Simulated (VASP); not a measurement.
Method: PBE GGA, VASP's PBE PAW potentials (set 64) (plane waves; VASP 6.6.1).

VASP ran on this input.

POSCAR:
```
Cs
1
   -2.9772960000     2.9891100000     3.1340530000
    2.9772960000    -2.9891100000     3.1340530000
    2.9772960000     2.9891100000    -3.1340530000
Cs
1
Direct
  0.0000000000   0.0000000000   0.0000000000
```

**INCAR**
```
LMAXMIX = 4
LREAL = .FALSE.
LWAVE = .FALSE.
LASPH = .TRUE.
SIGMA = 0.1
PREC = Accurate
IMIX = 1
AMIX = 0.2
ISIF = 2   # forces and stress, cell fixed
ISMEAR = 1   # Methfessel-Paxton
EDIFF = 1E-6
ALGO = Normal
GGA = PE   # PBE
SYSTEM = Cs
LCHARG = .FALSE.
NELM = 100   # most electronic steps
ENCUT = 400   # plane-wave cut-off (eV)
BMIX = 3.0
```

**KPOINTS**
```
Automatic
0
G
  8 8 8
```

POTCAR, in this order: Cs_sv (PBE.64 set). Program: vasp_std.

What VASP printed:

OSZICAR:
```
       N       E                     dE             d eps       ncg     rms          rms(c)
DAV:   1     0.495189286767E+02    0.49519E+02   -0.26161E+03  1520   0.641E+02
DAV:   2     0.319175071062E+01   -0.46327E+02   -0.45784E+02  2040   0.116E+02
DAV:   3    -0.795971118812E+00   -0.39877E+01   -0.39861E+01  1592   0.414E+01
DAV:   4    -0.841789593838E+00   -0.45818E-01   -0.45816E-01  2688   0.541E+00
DAV:   5    -0.841848738566E+00   -0.59145E-04   -0.59145E-04  2032   0.120E-01    0.132E-01
DAV:   6    -0.842006752906E+00   -0.15801E-03   -0.37261E-05  2712   0.368E-02    0.123E-01
DAV:   7    -0.842137143640E+00   -0.13039E-03   -0.31228E-05  2056   0.341E-02    0.116E-01
DAV:   8    -0.842246033023E+00   -0.10889E-03   -0.26745E-05  2336   0.311E-02    0.109E-01
DAV:   9    -0.842337894954E+00   -0.91862E-04   -0.22678E-05  1944   0.285E-02    0.104E-01
DAV:  10    -0.842416080226E+00   -0.78185E-04   -0.19718E-05  2016   0.266E-02    0.982E-02
DAV:  11    -0.842483179418E+00   -0.67099E-04   -0.16906E-05  1880   0.245E-02    0.934E-02
DAV:  12    -0.842541149453E+00   -0.57970E-04   -0.14730E-05  1912   0.229E-02    0.889E-02
DAV:  13    -0.842591547555E+00   -0.50398E-04   -0.12826E-05  1912   0.214E-02    0.848E-02
DAV:  14    -0.842635596279E+00   -0.44049E-04   -0.11218E-05  1928   0.201E-02    0.809E-02
DAV:  15    -0.842674280833E+00   -0.38685E-04   -0.98509E-06  1872   0.188E-02    0.772E-02
DAV:  16    -0.842708398907E+00   -0.34118E-04   -0.86888E-06  1952   0.177E-02    0.737E-02
DAV:  17    -0.842738604665E+00   -0.30206E-04   -0.76623E-06  1856   0.166E-02    0.703E-02
DAV:  18    -0.842765438221E+00   -0.26834E-04   -0.68004E-06  1936   0.157E-02    0.672E-02
DAV:  19    -0.842789349595E+00   -0.23911E-04   -0.60242E-06  1888   0.148E-02    0.641E-02
DAV:  20    -0.842810715541E+00   -0.21366E-04   -0.53583E-06  1832   0.140E-02    0.613E-02
DAV:  21    -0.842829856374E+00   -0.19141E-04   -0.47820E-06  1800   0.132E-02    0.585E-02
DAV:  22    -0.842847044416E+00   -0.17188E-04   -0.42660E-06  1784   0.124E-02    0.559E-02
DAV:  23    -0.842862510713E+00   -0.15466E-04   -0.38084E-06  1768   0.118E-02    0.534E-02
DAV:  24    -0.842876454071E+00   -0.13943E-04   -0.34150E-06  1752   0.111E-02    0.510E-02
DAV:  25    -0.842889047011E+00   -0.12593E-04   -0.30590E-06  1696   0.106E-02    0.487E-02
DAV:  26    -0.842900438659E+00   -0.11392E-04   -0.27522E-06  1712   0.100E-02    0.466E-02
DAV:  27    -0.842910756955E+00   -0.10318E-04   -0.24464E-06  1632   0.949E-03    0.445E-02
DAV:  28    -0.842920112556E+00   -0.93556E-05   -0.22800E-06  1632   0.908E-03    0.425E-02
DAV:  29    -0.842928604332E+00   -0.84918E-05   -0.19703E-06  1408   0.862E-03    0.406E-02
DAV:  30    -0.842936313807E+00   -0.77095E-05   -0.20378E-06  1448   0.850E-03    0.388E-02
DAV:  31    -0.842943341856E+00   -0.70280E-05   -0.16674E-06  1296   0.791E-03    0.370E-02
DAV:  32    -0.842949737245E+00   -0.63954E-05   -0.16421E-06  1336   0.770E-03    0.354E-02
DAV:  33    -0.842955576246E+00   -0.58390E-05   -0.14350E-06  1216   0.726E-03    0.338E-02
DAV:  34    -0.842960905165E+00   -0.53289E-05   -0.13157E-06  1152   0.694E-03    0.323E-02
DAV:  35    -0.842965779211E+00   -0.48740E-05   -0.11848E-06  1144   0.656E-03    0.308E-02
DAV:  36    -0.842970237347E+00   -0.44581E-05   -0.10349E-06  1056   0.617E-03    0.295E-02
DAV:  37    -0.842974314397E+00   -0.40771E-05   -0.96162E-07  1056   0.591E-03    0.281E-02
DAV:  38    -0.842978049328E+00   -0.37349E-05   -0.84260E-07  1032   0.557E-03    0.269E-02
DAV:  39    -0.842981467919E+00   -0.34186E-05   -0.76568E-07   928   0.532E-03    0.257E-02
DAV:  40    -0.842984600709E+00   -0.31328E-05   -0.69713E-07   968   0.504E-03    0.245E-02
DAV:  41    -0.842987471642E+00   -0.28709E-05   -0.62359E-07   968   0.479E-03    0.234E-02
DAV:  42    -0.842990102009E+00   -0.26304E-05   -0.57700E-07  1016   0.461E-03    0.224E-02
DAV:  43    -0.842992513948E+00   -0.24119E-05   -0.51677E-07   928   0.437E-03    0.214E-02
DAV:  44    -0.842994725994E+00   -0.22120E-05   -0.47891E-07   896   0.420E-03    0.204E-02
DAV:  45    -0.842996756480E+00   -0.20305E-05   -0.42949E-07   872   0.399E-03    0.195E-02
DAV:  46    -0.842998620070E+00   -0.18636E-05   -0.39583E-07   936   0.381E-03    0.186E-02
DAV:  47    -0.843000330914E+00   -0.17108E-05   -0.35560E-07   880   0.364E-03    0.178E-02
DAV:  48    -0.843001901258E+00   -0.15703E-05   -0.33078E-07   880   0.349E-03    0.170E-02
DAV:  49    -0.843003344501E+00   -0.14432E-05   -0.29627E-07   856   0.332E-03    0.162E-02
DAV:  50    -0.843004670166E+00   -0.13257E-05   -0.27349E-07   856   0.318E-03    0.155E-02
DAV:  51    -0.843005888737E+00   -0.12186E-05   -0.24712E-07   872   0.303E-03    0.148E-02
DAV:  52    -0.843007008677E+00   -0.11199E-05   -0.22703E-07   864   0.290E-03    0.141E-02
DAV:  53    -0.843008038396E+00   -0.10297E-05   -0.20589E-07   864   0.277E-03    0.135E-02
DAV:  54    -0.843008985159E+00   -0.94676E-06   -0.18869E-07   840   0.265E-03
   1 F= -.84300899E+00 E0= -.84209788E+00  d E =-.273333E-02
```

**OUTCAR**
```
------------------------ aborting loop because EDIFF is reached ----------------------------------------
  FORCE on cell =-STRESS in cart. coord.  units (eV):
  Direction    XX          YY          ZZ          XY          YZ          ZX
  --------------------------------------------------------------------------------------
  Total        0.0111530      0.0089239      0.0230080      0.0000000      0.0000000      0.0000000
  in kB        0.1601668      0.1281551      0.3304145      0.0000000      0.0000000      0.0000000
  external PRESSURE =       0.2062454 kB  Pullay stress =       0.0000000 kB
  volume of cell :      111.57
      direct lattice vectors                 reciprocal lattice vectors
    -2.977296000  2.989110000  3.134053000     0.000000000  0.167273871  0.159537825
     2.977296000 -2.989110000  3.134053000     0.167937619  0.000000000  0.159537825
     2.977296000  2.989110000 -3.134053000     0.167937619  0.167273871  0.000000000
 POSITION                                       TOTAL-FORCE (eV/Angst)
 -----------------------------------------------------------------------------------
      0.00000      0.00000      0.00000         0.000000      0.000000      0.000000
 -----------------------------------------------------------------------------------
    total drift:                               -0.000000      0.000000      0.000000
  FREE ENERGIE OF THE ION-ELECTRON SYSTEM (eV)
  ---------------------------------------------------
  free  energy   TOTEN  =        -0.8430089852 eV

  energy  without entropy=       -0.8402756568  energy(sigma->0) =       -0.84209788
```
(Selected blocks of OUTCAR.)

The compound is Cs in the bcc structure. The cell was not relaxed at this level, and the lattice is strained from cubic to body-centred orthorhombic. The run is one of a series of settings (AMIX = 0.2, BMIX = 3.0, IMIX = 1 against the base run), some of them coarse on purpose.
